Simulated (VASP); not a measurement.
# Li2Pt (P4_2/mnm) in VASP: further runs

Runs on Li2Pt. Level: PBEsol. Tasks: single point.

Everything below comes from runs of VASP 6.6.1. Logs are shortened: lines on timing, memory, paths and dates and some standing lists are left out, and cuts for length are marked.

### Step 1. The cell of the first run

The structure is tetragonal, space group P4_2/mnm (No. 136). The conventional cell has a = 6.470 Å, b = 6.470 Å, c = 2.663 Å, α = 90.00°, β = 90.00°, γ = 90.00°. Within 3.2 Å of Pt (site symmetry mmm) lie 6 Li at 2.42 to 2.53 Å and 2 Pt at 2.66 Å. Within 3.2 Å of Li (site symmetry m2m) lie 3 Pt at 2.42 to 2.53 Å and 2 Li at 2.66 Å.

### Step 2. Single point, PBEsol

File INCAR:

```
SYSTEM = Li2Pt
PREC     = Accurate       ! precision mode
ENCUT    = 520            ! plane-wave cutoff, eV
EDIFF    = 1E-7           ! SCF threshold, eV
ISMEAR   = -1             ! smearing method
SIGMA    = 0.1            ! smearing width, eV
LREAL    = .False.        ! projectors in reciprocal space
LASPH    = .True.         ! aspherical terms in the spheres
NELM     = 80             ! most SCF steps
ALGO     = Normal         ! electronic algorithm
ISIF     = 2              ! what is computed and relaxed
LWAVE    = .False.        ! write WAVECAR
LCHARG   = .False.        ! write CHGCAR
GGA      = PS             ! functional
NBANDS   = 25             ! bands
```

File KPOINTS:

```
Automatic mesh
0
Gamma
  3 3 6
  0 0 0
```

File POSCAR:

```
Li2Pt
1.0
    6.4698738564      0.0000000000      0.0000000000
    0.0000000000      6.4698738564      0.0000000000
    0.0000000000      0.0000000000      2.6629470033
Pt Li
2 4
Direct
    0.0000000000      0.0000000000      0.0000000000
    0.5000000000      0.5000000000      0.5000000000
    0.2650221641      0.2650221641      0.0000000000
    0.2349778359      0.7650221641      0.5000000000
    0.7349778359      0.7349778359      0.0000000000
    0.7650221641      0.2349778359      0.5000000000
```

Potentials or basis: VASP PAW PBE potentials, release 64 (Pt, Li_sv).

Command:

```sh
$ cat potpaw_PBE.64/Pt/POTCAR potpaw_PBE.64/Li_sv/POTCAR > POTCAR
$ mpirun -np 1 vasp_std > vasp.out
```

OUTCAR:

```text
SYSTEM = Li2Pt
   PREC = Accurate
   ENCUT = 520
   EDIFF = 1E-7
   ISMEAR = -1
   LREAL = .False.
   LASPH = .True.
   NELM = 80
   ISIF = 2
   GGA = PS

 ion  position               nearest neighbor table
   1  0.000  0.000  0.000-   3 2.42   5 2.42   4 2.53   6 2.53   4 2.53   6 2.53
   2  0.500  0.500  0.500-   4 2.42   6 2.42   5 2.53   3 2.53   3 2.53   5 2.53
   3  0.265  0.265  0.000-   1 2.42   2 2.53   2 2.53
   4  0.235  0.765  0.500-   2 2.42   1 2.53   1 2.53
   5  0.735  0.735  0.000-   1 2.42   2 2.53   2 2.53
   6  0.765  0.235  0.500-   2 2.42   1 2.53   1 2.53

  LATTYP: Found a simple tetragonal cell.
 ALAT       =     6.4698738564
 C/A-ratio  =     0.4115917964

  Lattice vectors:

 A1 = (   6.4698738564,   0.0000000000,   0.0000000000)
 A2 = (   0.0000000000,   6.4698738564,   0.0000000000)
 A3 = (   0.0000000000,   0.0000000000,   2.6629470033)

Analysis of symmetry for initial positions (statically):
=====================================================================
 Subroutine PRICEL returns:
 Original cell was already a primitive cell.

 Routine SETGRP: Setting up the symmetry group for a
 simple tetragonal supercell.

 Subroutine GETGRP returns: Found 16 space group operations
 (whereof  8 operations were pure point group operations)
 out of a pool of 16 trial point group operations.

The static configuration has the point symmetry D_2h.
 The point group associated with its full space group is D_4h.

Analysis of symmetry for dynamics (positions and initial velocities):
=====================================================================
 Subroutine PRICEL returns:
 Original cell was already a primitive cell.

 Routine SETGRP: Setting up the symmetry group for a
 simple tetragonal supercell.

 Subroutine GETGRP returns: Found 16 space group operations
 (whereof  8 operations were pure point group operations)
 out of a pool of 16 trial point group operations.

The dynamic configuration has the point symmetry D_2h.
 The point group associated with its full space group is D_4h.

 Subroutine INISYM returns: Found 16 space group operations
 (whereof  8 operations are pure point group operations),
 and found     1 'primitive' translations

----------------------------------------------------------------------------------------

[... 86 lines left out ...]
   NELM   =     80;   NELMIN=  2; NELMDL= -5     # of ELM steps
   EDIFF  = 0.1E-06   stopping-criterion for ELM
   LREAL  =      F    real-space projection
   EDIFFG = 0.1E-05   stopping-criterion for IOM
   NSW    =      0    number of steps for IOM
   IBRION =     -1    ionic relax: 0-MD 1-quasi-New 2-CG
   NFREE  =      0    steps in history (QN), initial steepest desc. (CG)
   ISIF   =      2    stress and relaxation
   ISYM   =      2    0-nonsym 1-usesym 2-fastsym
   POTIM  = 0.5000    time-step for ionic-motion
   TEBEG  =    0.0;   TEEND  =   0.0 temperature during run
   PSTRESS=    0.0 pullay stress
   NELECT =      32.0000    total number of electrons
   NUPDOWN=      -1.0000    fix difference up-down
   EMIN   =  10.00;   EMAX   =-10.00  energy-range for DOS
   EFERMI =   0.00;   METHOD = LEGACY
   ISMEAR =    -1;   SIGMA  =   0.10  broadening in eV -4-tet -1-fermi 0-gaus
   EFERMI_NEDOS =   21; number of points for ismear=-14 and -15
   IALGO  =     38    algorithm
   IMIX   =      4    mixing-type and parameters
     AMIX     =   0.40;   BMIX     =  1.00
     AMIX_MAG =   1.60;   BMIX_MAG =  1.00
  volume/ion in A,a.u.               =      18.58       125.37
  Fermi-wavevector in a.u.,A,eV,Ry     =   1.079958  2.040824 15.868594  1.166309
  Thomas-Fermi vector in A             =   2.215936
   LORBIT       =      0    0 simple, 1 ext, 2 COOP (PROOUT), +10 PAW based schemes
   GGA     = PS    functional components
   LHFCALC =     F    Hartree Fock is set to
   AEXX    =    0.0000 exact exchange contribution
   IVDW    =     0    specifies the selected vdW correction
   LEPSILON=     F    determine dielectric tensor
   LRPA    =     F    only Hartree local field effects (RPA)
 non-spin polarized calculation
  energy-cutoff  :      520.00
  volume of cell :      111.47
 maximum number of plane-waves:      3026
   NGX = 25   NGY = 25   NGZ =  9

 number of electron      31.9999993 magnetization

 Free energy of the ion-electron system (eV)
  ---------------------------------------------------
  ext. energy  EPLUGINS =         0.00000000
  ---------------------------------------------------
  free energy    TOTEN  =       -23.31571348 eV

  energy without entropy =      -23.25683832  energy(sigma->0) =      -23.28627590

 E-fermi :   2.7713     XC(G=0):  -8.6302

 val. band max:        2.7145191890   @ k =   0.0000   0.0000   0.0000
 cond. band min:       2.8191878009   @ k =   0.3333   0.0000   0.0000
 fundamental gap:      0.1046686118
 Fermi energy:         2.7713109003

 k-point     1 :       0.0000    0.0000    0.0000
  band No.  band energies     occupation
      1     -42.4329      2.00000
      2     -42.4285      2.00000
      3     -42.4285      2.00000
      4     -42.4274      2.00000
      5      -3.0907      2.00000
      6      -2.7890      2.00000
[... 325 lines left out ...]
     24       9.9522      0.00000
     25      10.3945      0.00000

------------------------ aborting loop because EDIFF is reached ----------------------------------------

  FORCE on cell =-STRESS in cart. coord.  units (eV):
  Direction    XX          YY          ZZ          XY          YZ          ZX
  --------------------------------------------------------------------------------------
  -------------------------------------------------------------------------------------
  Total        0.0248161      0.0248161     -0.0946286      0.0000000      0.0000000      0.0000000
  in kB        0.3566892      0.3566892     -1.3601248      0.0000000      0.0000000      0.0000000
  external PRESSURE =      -0.2155821 kB  Pullay stress =       0.0000000 kB

 VOLUME and BASIS-vectors are now :
 -----------------------------------------------------------------------------
  energy-cutoff  :      520.00
  volume of cell :      111.47
      direct lattice vectors                 reciprocal lattice vectors
     6.469873856  0.000000000  0.000000000     0.154562519  0.000000000  0.000000000
     0.000000000  6.469873856  0.000000000     0.000000000  0.154562519  0.000000000
     0.000000000  0.000000000  2.662947003     0.000000000  0.000000000  0.375523808

 POSITION                                       TOTAL-FORCE (eV/Angst)
 -----------------------------------------------------------------------------------
      0.00000      0.00000      0.00000         0.000000      0.000000      0.000000
      3.23494      3.23494      1.33147         0.000000      0.000000      0.000000
      1.71466      1.71466      0.00000         0.003595      0.003595     -0.000000
      1.52028      4.94960      1.33147        -0.003595      0.003595     -0.000000
      4.75521      4.75521      0.00000        -0.003595     -0.003595      0.000000
      4.94960      1.52028      1.33147         0.003595     -0.003595      0.000000
 -----------------------------------------------------------------------------------
    total drift:                                0.000000     -0.000000     -0.000000

  FREE ENERGIE OF THE ION-ELECTRON SYSTEM (eV)
  ---------------------------------------------------
  free  energy   TOTEN  =       -23.3157134788 eV

  energy  without entropy=      -23.2568383177  energy(sigma->0) =      -23.28627590
```

OSZICAR:

```text
N       E                     dE             d eps       ncg     rms          rms(c)
DAV:   1     0.192204862286E+03    0.19220E+03   -0.13773E+04   600   0.128E+03
DAV:   2    -0.244574407303E+01   -0.19465E+03   -0.17422E+03   675   0.299E+02
DAV:   3    -0.220474897402E+02   -0.19602E+02   -0.19209E+02  1036   0.631E+01
DAV:   4    -0.238741106286E+02   -0.18266E+01   -0.18202E+01   897   0.217E+01
DAV:   5    -0.239657311766E+02   -0.91621E-01   -0.91606E-01   908   0.356E+00    0.683E+00
DAV:   6    -0.235347968569E+02    0.43093E+00   -0.67578E-01   706   0.525E+00    0.264E+00
DAV:   7    -0.233579972295E+02    0.17680E+00   -0.12338E-01   663   0.171E+00    0.152E+00
DAV:   8    -0.233148463109E+02    0.43151E-01   -0.10205E-01   764   0.194E+00    0.367E-01
DAV:   9    -0.233155089875E+02   -0.66268E-03   -0.48599E-03   909   0.309E-01    0.144E-01
DAV:  10    -0.233156938097E+02   -0.18482E-03   -0.26737E-04   763   0.109E-01    0.292E-02
DAV:  11    -0.233157093845E+02   -0.15575E-04   -0.56464E-05   830   0.380E-02    0.149E-02
DAV:  12    -0.233157129381E+02   -0.35536E-05   -0.10064E-05   728   0.165E-02    0.283E-03
DAV:  13    -0.233157132137E+02   -0.27553E-06   -0.12976E-06   918   0.532E-03    0.181E-03
DAV:  14    -0.233157134750E+02   -0.26133E-06   -0.45920E-08   504   0.141E-03    0.236E-04
DAV:  15    -0.233157134788E+02   -0.37794E-08   -0.96867E-09   422   0.619E-04
   1 F= -.23315713E+02 E0= -.23286276E+02  d E =-.588752E-01
```

Run time: 13 s. Hardware: 1 thread of Intel Xeon 6975P-C (Granite Rapids), shared host; peak memory 0.21 GiB.

What came out:

| Property | Result |
| --- | --- |
| Free energy | -23.3157 eV |
| Largest force | 0.005 eV/Å |
| Band gap on the k mesh | zero (bands 16 and 17 overlap by 1.82 eV) |

Forces on the atoms (eV/Å):
```
Pt   0.000  0.000  0.000
Pt   0.000  0.000  0.000
Li   0.004  0.004  0.000
Li  -0.004  0.004  0.000
Li  -0.004 -0.004  0.000
Li   0.004 -0.004  0.000
```

Caveat: the k points lie up to 0.39 Å⁻¹ apart, too coarse for converged energies and pressures of a metal; the cutoff is under 1.25 times the usual one of these potentials, so pressure, stress and relaxed cells hold a basis-set (Pulay) error; the PAW data sets were made with another functional, which shifts forces and pressure a little; spin-orbit coupling is left out, which moves the levels of the heavy elements.

### Step 3. Single point, PBEsol

This run uses another cell than the first one, of 18.64 Å³/atom.

File INCAR:

```
PREC = Accurate
ENCUT = 520
EDIFF = 1E-7
ISMEAR = -1
SIGMA = 0.1
LREAL = False
LASPH = True
NELM = 60
ALGO = Normal
ISIF = 2
LWAVE = False
LCHARG = False
GGA = PS
NBANDS = 25
```

File KPOINTS:

```
Automatic mesh
0
Gamma
  4 4 5
```

File POSCAR:

```
Li2Pt
1.0
    6.4494760153      0.0000000000      0.0000000000
    0.0000000000      6.4494760153      0.0000000000
    0.0000000000      0.0000000000      2.6889982349
Pt Li
2 4
Direct
    0.0000000000      0.0000000000      0.0000000000
    0.5000000000      0.5000000000      0.5000000000
    0.2639402641      0.2639402641      0.0000000000
    0.2360597359      0.7639402641      0.5000000000
    0.7360597359      0.7360597359      0.0000000000
    0.7639402641      0.2360597359      0.5000000000
```

Potentials or basis: VASP PAW PBE potentials, release 64 (Pt, Li_sv).

Command:

```sh
$ cat potpaw_PBE.64/Pt/POTCAR potpaw_PBE.64/Li_sv/POTCAR > POTCAR
$ mpirun -np 1 vasp_std > vasp.out
```

Wall time 16 s (1 thread of Intel Xeon 6975P-C (Granite Rapids), shared host); peak memory 0.21 GiB.

The run converged. Its results:

- Free energy: -22.7893 eV
- Band gap on the k mesh: zero (bands 16 and 17 overlap by 0.72 eV)

Forces in eV/Å, atoms in the order of the input:
```
Pt   0.000  0.000  0.000
Pt   0.000  0.000  0.000
Li   0.002  0.002  0.000
Li  -0.002  0.002  0.000
Li  -0.002 -0.002  0.000
Li   0.002 -0.002  0.000
```

Levels at points of the mesh, in eV from the Fermi level:
```tsv
k point	band 12	band 13	band 14	band 15	band 16	band 17	band 18	band 19	band 20	band 21
(0.00, 0.00, 0.00)	-2.22	-0.59	-0.59	-0.45	-0.45	0.06	0.06	1.13	1.13	1.93
(0.50, 0.00, 0.00)	-2.63	-0.59	-0.59	-0.45	-0.45	-0.10	-0.10	0.60	0.60	4.43
(0.50, 0.50, 0.00)	-2.52	-1.59	-1.59	-0.59	-0.59	-0.44	-0.44	2.18	2.18	5.70
```

Caveat: the k points lie up to 0.47 Å⁻¹ apart, too coarse for converged energies and pressures of a metal; the cutoff is under 1.25 times the usual one of these potentials, so pressure, stress and relaxed cells hold a basis-set (Pulay) error; the PAW data sets were made with another functional, which shifts forces and pressure a little; spin-orbit coupling is left out, which moves the levels of the heavy elements.
